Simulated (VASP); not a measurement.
# VCo in VASP: a series of runs

Runs on VCo. Level: PBE. Tasks: single point.

All numbers are computed with VASP 6.6.1; they aren't measurements. Logs are shortened: lines on timing, memory, paths and dates and some standing lists are left out, and cuts for length are marked.

## 1. The cell of the first run

The cell holds a cluster in a box, 2 atoms: a = 9.300 Å, b = 9.700 Å, c = 10.100 Å, α = 90.00°, β = 90.00°, γ = 90.00°.

## 2. Single point, PBE, collinear spin, antiferromagnetic start

INCAR

```
SYSTEM = VCo
PREC = Accurate
ENCUT = 520
EDIFF = 1E-6
ISMEAR = -1
SIGMA = 0.1
LREAL = .FALSE.
LASPH = .TRUE.
NELM = 200
ALGO = Normal
ISIF = 2
LWAVE = .FALSE.
LCHARG = .TRUE.
ISPIN = 2
MAGMOM = 3 -3
LORBIT = 11
LMAXMIX = 4
GGA = PE
LELF = .TRUE.
LVHAR = .TRUE.
NBANDS = 22
GGA_COMPAT = .FALSE.
```

KPOINTS

```
Automatic mesh
0
G
  1 1 1
  0 0 0
```

POSCAR

```
VCo
1.0
    9.3000000000      0.0000000000      0.0000000000
    0.0000000000      9.7000000000      0.0000000000
    0.0000000000      0.0000000000     10.1000000000
V Co
1 1
Direct
    0.4994117650      0.4716470590      0.5177647060
    0.4540132070      0.2528248060      0.6284124990
```

Potentials or basis: VASP PAW PBE potentials, release 64 (V_sv, Co).

Started as:

```
cat potpaw_PBE.64/V_sv/POTCAR potpaw_PBE.64/Co/POTCAR > POTCAR
mpirun -np 1 vasp_gam > vasp.out
```

OUTCAR:

```text
SYSTEM = VCo
   PREC = Accurate
   ENCUT = 520
   EDIFF = 1E-6
   ISMEAR = -1
   LREAL = .FALSE.
   LASPH = .TRUE.
   NELM = 200
   ISIF = 2
   ISPIN = 2
   LORBIT = 11
   GGA = PE

 ion  position               nearest neighbor table
   1  0.499  0.472  0.518-   2 2.44
   2  0.454  0.253  0.628-   1 2.44

  LATTYP: Found a simple orthorhombic cell.
 ALAT       =     9.3000000000
 B/A-ratio  =     1.0430107527
 C/A-ratio  =     1.0860215054

  Lattice vectors:

 A1 = (   9.3000000000,   0.0000000000,   0.0000000000)
 A2 = (   0.0000000000,   9.7000000000,   0.0000000000)
 A3 = (   0.0000000000,   0.0000000000,  10.1000000000)

Analysis of symmetry for initial positions (statically):
=====================================================================
 Subroutine PRICEL returns:
 Original cell was already a primitive cell.

 Routine SETGRP: Setting up the symmetry group for a
 simple orthorhombic supercell.

 Subroutine GETGRP returns: Found  1 space group operations
 (whereof  1 operations were pure point group operations)
 out of a pool of  8 trial point group operations.

The static configuration has the point symmetry C_1 .

Analysis of symmetry for dynamics (positions and initial velocities):
=====================================================================
 Subroutine PRICEL returns:
 Original cell was already a primitive cell.

 Routine SETGRP: Setting up the symmetry group for a
 simple orthorhombic supercell.

 Subroutine GETGRP returns: Found  1 space group operations
 (whereof  1 operations were pure point group operations)
 out of a pool of  8 trial point group operations.

The dynamic configuration has the point symmetry C_1 .

Analysis of structural, dynamic, and magnetic symmetry:
=====================================================================
 Subroutine PRICEL returns:
 Original cell was already a primitive cell.

 Routine SETGRP: Setting up the symmetry group for a
 simple orthorhombic supercell.

 Subroutine GETGRP returns: Found  1 space group operations
 (whereof  1 operations were pure point group operations)
 out of a pool of  8 trial point group operations.

The overall configuration has the point symmetry C_1 .

 Subroutine INISYM returns: Found  1 space group operations
 (whereof  1 operations are pure point group operations),
 and found     1 'primitive' translations

----------------------------------------------------------------------------------------

                                     Primitive cell

  volume of cell :     911.1210

  direct lattice vectors                    reciprocal lattice vectors
     9.300000000  0.000000000  0.000000000     0.107526882  0.000000000  0.000000000
     0.000000000  9.700000000  0.000000000     0.000000000  0.103092784  0.000000000
     0.000000000  0.000000000 10.100000000     0.000000000  0.000000000  0.099009901

  length of vectors
     9.300000000  9.700000000 10.100000000     0.107526882  0.103092784  0.099009901

  position of ions in fractional coordinates (direct lattice)
     0.499411765  0.471647059  0.517764706
     0.454013207  0.252824806  0.628412499

  ion indices of the primitive-cell ions
   primitive index   ion index
                 1           1
                 2           2

----------------------------------------------------------------------------------------

 KPOINTS: Automatic mesh

Automatic generation of k-mesh.
 Grid dimensions read from file:
 generate k-points for:    1    1    1

 Generating k-lattice:

  Cartesian coordinates                     Fractional coordinates (reciprocal lattice)
     0.107526882  0.000000000  0.000000000     1.000000000  0.000000000  0.000000000
     0.000000000  0.103092784  0.000000000     0.000000000  1.000000000  0.000000000
     0.000000000  0.000000000  0.099009901     0.000000000  0.000000000  1.000000000

  Length of vectors
     0.107526882  0.103092784  0.099009901

  Shift w.r.t. Gamma in fractional coordinates (k-lattice)
     0.000000000  0.000000000  0.000000000

 Subroutine IBZKPT returns following result:
 ===========================================

 Found      1 irreducible k-points:

 Following reciprocal coordinates:
            Coordinates               Weight
  0.000000  0.000000  0.000000      1.000000
   k-points           NKPTS =      1   k-points in BZ     NKDIM =      1   number of bands    NBANDS=     22
   number of dos      NEDOS =    301   number of ions     NIONS =      2
   total plane-waves  NPLWV = 403200
   dimension x,y,z NGX =    70 NGY =   72 NGZ =   80
   dimension x,y,z NGXF=   140 NGYF=  144 NGZF=  160
   ions per type =               1   1
   NGX,Y,Z   is equivalent  to a cutoff of  12.51, 12.34, 13.17 a.u.
   NGXF,Y,Z  is equivalent  to a cutoff of  25.03, 24.68, 26.34 a.u.
 SYSTEM =  VCo
   PREC   = accura    normal or accurate (medium, high low for compatibility)
   ISTART =      0    job   : 0-new  1-cont  2-samecut
   ICHARG =      2    charge: 1-file 2-atom 10-const
   ISPIN  =      2    spin polarized calculation?
   LNONCOLLINEAR =      F non collinear calculations
   LSORBIT =      F    spin-orbit coupling
   LASPH  =      T    aspherical Exc in radial PAW
   ENCUT  =  520.0 eV  38.22 Ry    6.18 a.u.  17.29 18.04 18.78*2*pi/ulx,y,z
   NELM   =    200;   NELMIN=  2; NELMDL= -5     # of ELM steps
   EDIFF  = 0.1E-05   stopping-criterion for ELM
   LREAL  =      F    real-space projection
   EDIFFG = 0.1E-04   stopping-criterion for IOM
   NSW    =      0    number of steps for IOM
   IBRION =     -1    ionic relax: 0-MD 1-quasi-New 2-CG
   NFREE  =      0    steps in history (QN), initial steepest desc. (CG)
   ISIF   =      2    stress and relaxation
   ISYM   =      2    0-nonsym 1-usesym 2-fastsym
   POTIM  = 0.5000    time-step for ionic-motion
   TEBEG  =    0.0;   TEEND  =   0.0 temperature during run
   PSTRESS=    0.0 pullay stress
   NELECT =      22.0000    total number of electrons
   NUPDOWN=      -1.0000    fix difference up-down
   EMIN   =  10.00;   EMAX   =-10.00  energy-range for DOS
   EFERMI =   0.00;   METHOD = LEGACY
   ISMEAR =    -1;   SIGMA  =   0.10  broadening in eV -4-tet -1-fermi 0-gaus
   EFERMI_NEDOS =   21; number of points for ismear=-14 and -15
   IALGO  =     38    algorithm
   IMIX   =      4    mixing-type and parameters
     AMIX     =   0.40;   BMIX     =  1.00
     AMIX_MAG =   1.60;   BMIX_MAG =  1.00
  volume/ion in A,a.u.               =     455.56      3074.27
  Fermi-wavevector in a.u.,A,eV,Ry     =   0.473177  0.894175  3.046298  0.223897
  Thomas-Fermi vector in A             =   1.466783
   LORBIT       =     11    0 simple, 1 ext, 2 COOP (PROOUT), +10 PAW based schemes
   GGA     = PE    functional components
   LHFCALC =     F    Hartree Fock is set to
   AEXX    =    0.0000 exact exchange contribution
   IVDW    =     0    specifies the selected vdW correction
   LEPSILON=     F    determine dielectric tensor
   LRPA    =     F    only Hartree local field effects (RPA)
 spin polarized calculation
  energy-cutoff  :      520.00
  volume of cell :      911.12
 maximum number of plane-waves:     12254
 NGX is ok and might be reduce to    70
   NGX = 35   NGY = 37   NGZ = 37

 number of electron      21.9999998 magnetization       1.9998035

 Free energy of the ion-electron system (eV)
  ---------------------------------------------------
  ext. energy  EPLUGINS =         0.00000000
  ---------------------------------------------------
  free energy    TOTEN  =        -8.04707838 eV

  energy without entropy =       -7.81129704  energy(sigma->0) =       -7.92918771

 E-fermi :  -2.8794     XC(G=0):  -1.5393

 val. band max:       -2.8958759378   @ k =   0.0000   0.0000   0.0000
 cond. band min:      -2.5721746935   @ k =   0.0000   0.0000   0.0000
 fundamental gap:      0.3237012442
 Fermi energy:        -2.8793930793

 spin component 1

 k-point     1 :       0.0000    0.0000    0.0000
  band No.  band energies     occupation
      1     -67.6123      1.00000
      2     -41.7035      1.00000
      3     -41.4715      1.00000
      4     -41.4708      1.00000
      5      -5.1441      1.00000
      6      -3.9813      0.99998
[... 14 lines left out ...]
     21       0.6078      0.00000
     22       0.9394      0.00000
 Fermi energy:        -2.8793930793

 spin component 2

 k-point     1 :       0.0000    0.0000    0.0000
  band No.  band energies     occupation
      1     -64.5690      1.00000
      2     -38.8913      1.00000
      3     -38.3303      1.00000
      4     -38.3273      1.00000
      5      -5.3600      1.00000
      6      -5.3578      1.00000
[... 14 lines left out ...]
     21       0.9634      0.00000
     22       1.3187      0.00000

------------------------ aborting loop because EDIFF is reached ----------------------------------------

  FORCE on cell =-STRESS in cart. coord.  units (eV):
  Direction    XX          YY          ZZ          XY          YZ          ZX
  --------------------------------------------------------------------------------------
  -------------------------------------------------------------------------------------
  Total       -0.2076456     -3.2256093     -0.9146589     -0.6221975      1.6489671      0.3277592
  in kB       -0.3651383     -5.6721315     -1.6083987     -1.0941146      2.8996563      0.5763542
  external PRESSURE =      -2.5485561 kB  Pullay stress =       0.0000000 kB

 VOLUME and BASIS-vectors are now :
 -----------------------------------------------------------------------------
  energy-cutoff  :      520.00
  volume of cell :      911.12
      direct lattice vectors                 reciprocal lattice vectors
     9.300000000  0.000000000  0.000000000     0.107526882  0.000000000  0.000000000
     0.000000000  9.700000000  0.000000000     0.000000000  0.103092784  0.000000000
     0.000000000  0.000000000 10.100000000     0.000000000  0.000000000  0.099009901

 POSITION                                       TOTAL-FORCE (eV/Angst)
 -----------------------------------------------------------------------------------
      4.64453      4.57498      5.22942        -0.293253     -1.479253      0.777202
      4.22232      2.45240      6.34697         0.293253      1.479253     -0.777202
 -----------------------------------------------------------------------------------
    total drift:                               -0.000631     -0.000493     -0.001092

  FREE ENERGIE OF THE ION-ELECTRON SYSTEM (eV)
  ---------------------------------------------------
  free  energy   TOTEN  =        -8.0470783825 eV

  energy  without entropy=       -7.8112970413  energy(sigma->0) =       -7.92918771

 total charge

# of ion       s       p       d       tot
------------------------------------------
    1        2.254   5.971   3.192  11.417
    2        0.516   0.031   7.230   7.777
--------------------------------------------------
tot          2.770   6.002  10.423  19.195

 magnetization (x)

# of ion       s       p       d       tot
------------------------------------------
    1        0.142   0.004   3.066   3.212
    2       -0.074   0.026  -2.009  -2.057
--------------------------------------------------
tot          0.068   0.030   1.057   1.155
```

It took 5.4 min on 1 thread of Intel Xeon (Emerald Rapids), shared host; peak memory 1.1 GiB.

Results:

* Free energy: -8.0471 eV
* Largest force: 1.697 eV/Å
* Gap between the frontier levels: zero (filled and empty bands touch)
* Net moment: 2.00 μB per cell
* Site moments: V +3.21; Co -2.06 μB
* Valence electrons inside the program's atomic spheres: V 11.42; Co 7.78

Forces in eV/Å, atoms in the order of the input:
```
V   -0.293 -1.479  0.777
Co   0.293  1.479 -0.777
```

## 3. Single point, PBE, collinear spin, antiferromagnetic start

INCAR

```
SYSTEM = VCo
ALGO = Normal
EDIFF = 1E-6
ENCUT = 520
GGA = PE
GGA_COMPAT = .False.
ISIF = 2
ISMEAR = -1
ISPIN = 2
LASPH = .True.
LCHARG = .True.
LELF = .True.
LMAXMIX = 4
LORBIT = 11
LREAL = .False.
LVHAR = .True.
LWAVE = .False.
MAGMOM = 3 -3
NBANDS = 22
NELM = 200
PREC = Accurate
SIGMA = 0.1
```

KPOINTS

```
k-points
0
Gamma
  1 1 1
  0 0 0
```

POSCAR

```
VCo
1.0
    9.3000093000      0.0000000000      0.0000000000
    0.0000000000      9.7000097000      0.0000000000
    0.0000000000      0.0000000000     10.1000101000
V Co
1 1
Direct
    0.4994117650      0.4716470590      0.5177647060
    0.4540132070      0.2528248060      0.6284124990
```

Potentials or basis: VASP PAW PBE potentials, release 64 (V_sv, Co).

Started as:

```
cat potpaw_PBE.64/V_sv/POTCAR potpaw_PBE.64/Co/POTCAR > POTCAR
mpirun -np 1 vasp_gam > vasp.out
```

OUTCAR:

```text
SYSTEM = VCo
   EDIFF = 1E-6
   ENCUT = 520
   GGA = PE
   ISIF = 2
   ISMEAR = -1
   ISPIN = 2
   LASPH = .True.
   LORBIT = 11
   LREAL = .False.
   NELM = 200
   PREC = Accurate

 ion  position               nearest neighbor table
   1  0.499  0.472  0.518-   2 2.44
   2  0.454  0.253  0.628-   1 2.44

  LATTYP: Found a simple orthorhombic cell.
 ALAT       =     9.3000093000
 B/A-ratio  =     1.0430107527
 C/A-ratio  =     1.0860215054

  Lattice vectors:

 A1 = (   9.3000093000,   0.0000000000,   0.0000000000)
 A2 = (   0.0000000000,   9.7000097000,   0.0000000000)
 A3 = (   0.0000000000,   0.0000000000,  10.1000101000)

Analysis of symmetry for initial positions (statically):
=====================================================================
 Subroutine PRICEL returns:
 Original cell was already a primitive cell.

 Routine SETGRP: Setting up the symmetry group for a
 simple orthorhombic supercell.

 Subroutine GETGRP returns: Found  1 space group operations
 (whereof  1 operations were pure point group operations)
 out of a pool of  8 trial point group operations.

The static configuration has the point symmetry C_1 .

Analysis of symmetry for dynamics (positions and initial velocities):
=====================================================================
 Subroutine PRICEL returns:
 Original cell was already a primitive cell.

 Routine SETGRP: Setting up the symmetry group for a
 simple orthorhombic supercell.

 Subroutine GETGRP returns: Found  1 space group operations
 (whereof  1 operations were pure point group operations)
 out of a pool of  8 trial point group operations.

The dynamic configuration has the point symmetry C_1 .

Analysis of structural, dynamic, and magnetic symmetry:
=====================================================================
 Subroutine PRICEL returns:
 Original cell was already a primitive cell.

 Routine SETGRP: Setting up the symmetry group for a
 simple orthorhombic supercell.

[... 122 lines left out ...]
  ext. energy  EPLUGINS =         0.00000000
  ---------------------------------------------------
  free energy    TOTEN  =        -8.04707404 eV

  energy without entropy =       -7.81129256  energy(sigma->0) =       -7.92918330

 E-fermi :  -2.8794     XC(G=0):  -1.5393

 val. band max:       -2.8958781213   @ k =   0.0000   0.0000   0.0000
 cond. band min:      -2.5721768576   @ k =   0.0000   0.0000   0.0000
 fundamental gap:      0.3237012636
 Fermi energy:        -2.8793953098

 spin component 1

 k-point     1 :       0.0000    0.0000    0.0000
  band No.  band energies     occupation
      1     -67.6123      1.00000
      2     -41.7035      1.00000
      3     -41.4715      1.00000
      4     -41.4708      1.00000
      5      -5.1441      1.00000
      6      -3.9813      0.99998
[... 14 lines left out ...]
     21       0.6078      0.00000
     22       0.9394      0.00000
 Fermi energy:        -2.8793953098

 spin component 2

 k-point     1 :       0.0000    0.0000    0.0000
  band No.  band energies     occupation
      1     -64.5690      1.00000
      2     -38.8913      1.00000
      3     -38.3303      1.00000
      4     -38.3273      1.00000
      5      -5.3600      1.00000
      6      -5.3578      1.00000
[... 14 lines left out ...]
     21       0.9634      0.00000
     22       1.3187      0.00000

------------------------ aborting loop because EDIFF is reached ----------------------------------------

  FORCE on cell =-STRESS in cart. coord.  units (eV):
  Direction    XX          YY          ZZ          XY          YZ          ZX
  --------------------------------------------------------------------------------------
  -------------------------------------------------------------------------------------
  Total       -0.2076459     -3.2256159     -0.9146610     -0.6221988      1.6489707      0.3277598
  in kB       -0.3651375     -5.6721261     -1.6083974     -1.0941136      2.8996538      0.5763535
  external PRESSURE =      -2.5485537 kB  Pullay stress =       0.0000000 kB

 VOLUME and BASIS-vectors are now :
 -----------------------------------------------------------------------------
  energy-cutoff  :      520.00
  volume of cell :      911.12
      direct lattice vectors                 reciprocal lattice vectors
     9.300009300  0.000000000  0.000000000     0.107526774  0.000000000  0.000000000
     0.000000000  9.700009700  0.000000000     0.000000000  0.103092680  0.000000000
     0.000000000  0.000000000 10.100010100     0.000000000  0.000000000  0.099009802

 POSITION                                       TOTAL-FORCE (eV/Angst)
 -----------------------------------------------------------------------------------
      4.64453      4.57498      5.22943        -0.293253     -1.479255      0.777203
      4.22233      2.45240      6.34697         0.293253      1.479255     -0.777203
 -----------------------------------------------------------------------------------
    total drift:                               -0.000631     -0.000493     -0.001092

  FREE ENERGIE OF THE ION-ELECTRON SYSTEM (eV)
  ---------------------------------------------------
  free  energy   TOTEN  =        -8.0470740371 eV

  energy  without entropy=       -7.8112925641  energy(sigma->0) =       -7.92918330

 total charge

# of ion       s       p       d       tot
------------------------------------------
    1        2.254   5.971   3.192  11.417
    2        0.516   0.031   7.230   7.777
--------------------------------------------------
tot          2.770   6.002  10.423  19.195

 magnetization (x)

# of ion       s       p       d       tot
------------------------------------------
    1        0.142   0.004   3.066   3.212
    2       -0.074   0.026  -2.009  -2.057
--------------------------------------------------
tot          0.068   0.030   1.057   1.155
```

Run time: 3.6 min. Hardware: 1 thread of Intel Xeon 8481C, shared host; peak memory 1.1 GiB.

Results:

- Free energy: -8.0471 eV
- Largest force: 1.697 eV/Å
- Gap between the frontier levels: zero (filled and empty bands touch)
- Net moment: 2.00 μB per cell
- Site moments: V +3.21; Co -2.06 μB
- Valence electrons inside the program's atomic spheres: V 11.42; Co 7.78

Forces in eV/Å, atoms in the order of the input:
```
V   -0.293 -1.479  0.777
Co   0.293  1.479 -0.777
```
